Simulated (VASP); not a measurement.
VASP runs on AgPd (space group R-3m) share one base input (LDA (Ceperley-Alder, Perdew-Zunger), plane waves, VASP's LDA PAW potentials (set 64)) and change the settings named in each case.

### POSCAR
```
AgPd
4.9127780
  0.2874025653   0.1659319839   0.9433271766
 -0.2874025653   0.1659319839   0.9433271766
  0.0000000000  -0.3318639678   0.9433271766
Ag Pd
1 1
Cartesian
  0.0000000000   0.0000000000   0.0000000000
  0.0000000000   0.0000000000   1.4149907649
```

**INCAR**
```
! general
SYSTEM  = AgPd
PREC    = Accurate
ENCUT   = 300
LREAL   = .False.
LASPH   = .True.

! electronic loop
EDIFF   = 1E-6
NELM    = 100
ALGO    = Normal
LMAXMIX = 4

! smearing
ISMEAR  = -1
SIGMA   = 0.05

! ions
ISIF    = 2

! output
LWAVE   = .False.
LCHARG  = .False.
```

KPOINTS:
```
Regular mesh
0
gamma
11 11 11
0 0 0
```

POTCAR, in this order: Ag Pd (LDA.64 set). Program: vasp_std.

```
change                                                                                                              E(σ→0) (eV/atom)  pressure (GPa)  −TS (eV)
------------------------------------------------------------------------------------------------------------------  ----------------  --------------  --------
base run                                                                                                                     -5.1776          -10.08   -0.0071
GGA = PS, POTCAR Ag Pd (PBE.64 set)                                                                                          -4.6952           -5.31   -0.0071
GGA_COMPAT = .FALSE., LNONCOLLINEAR = .TRUE., LSORBIT = .TRUE., MAGMOM = 0.0 0.0 0.0 0.0 0.0 0.0, program vasp_ncl           -5.2125          -10.12   -0.0073
KPOINTS 6×6×6 Γ-centred mesh                                                                                                 -5.1969          -10.38   -0.0063
```
 Energies of different potentials or functionals have different zeros.  At 300 eV the pressure can carry a Pulay error.

Left out are runs that ran out of time, are held back, or changed the cell or the kind of run, fixed moments of cells without a moment, rows past the twelfth, gaps on odd meshes, pressures of charged cells and columns that move by less than the noise.

The structure comes from a computed database's AgPd entry (R-3m); how it stands against other phases isn't given here. The cell was not relaxed at this level.
